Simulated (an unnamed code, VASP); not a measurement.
**HPtBr3: VASP beside the unnamed code**

```
CELL_PARAMETERS angstrom
4.59029 0.00000 0.00000
0.00000 4.59029 0.00000
0.00000 0.00000 4.59029
ATOMIC_POSITIONS crystal
H 0.50000 0.50000 0.50000
Pt 0.00000 0.00000 0.00000
Br 0.50000 0.50000 0.00000
Br 0.00000 0.50000 0.50000
Br 0.50000 0.00000 0.50000
```

Change from the starting cell: species swapped into the NdCoO3 type (Pm-3m, No. 221).

Alike in both runs: functional PBE; k mesh 8 × 8 × 8; occupations gaussian, width 0.1 eV; no spin polarisation.

The unnamed code relaxed the structure, and its values are those at the end. VASP's run is a single point on that final structure, the one shown.

|  | VASP | unnamed code |
| --- | --- | --- |
| version | VASP 6.6.1 | unnamed code |
| potentials or method | VASP PAW PBE potentials, release 64 (H, Pt, Br) | scalar-relativistic, plane waves, PAW |
| plane-wave cutoff (eV) | 520 | 420 |
| valence electrons in the cell | 32 | 40 |

|  | VASP | unnamed code | unnamed code less VASP |
| --- | --- | --- | --- |
| gap on the k mesh at the Fermi level (eV) | none | none | - |
| pressure (GPa) | -0.1 | 0.0 | +0.02 |

A gap of «none» marks a metal or a gap that the smearing closes. The two sets of potentials don't hold the same shells in valence.

Spin-orbit coupling is left out, which matters for the levels of Pt.

Run times:

|  | VASP | unnamed code |
| --- | --- | --- |
| wall time | not given | 22 s |
| run on | 1 core | 1 thread |
| processor | AMD EPYC 9R45 (Zen 5) | Arm Neoverse V1 |
| launch command | `mpirun -np 1 vasp_std > vasp.out` | `dft run input.yaml --threads 1 --pin off --max-ram 2048MiB --backend cpu --events-out ev --progress --plain --runs-dir out` |

Each run was timed once on a shared host, so it is rough. The unnamed code's time covers its whole relaxation, of 4 steps. The unnamed code was a development build.
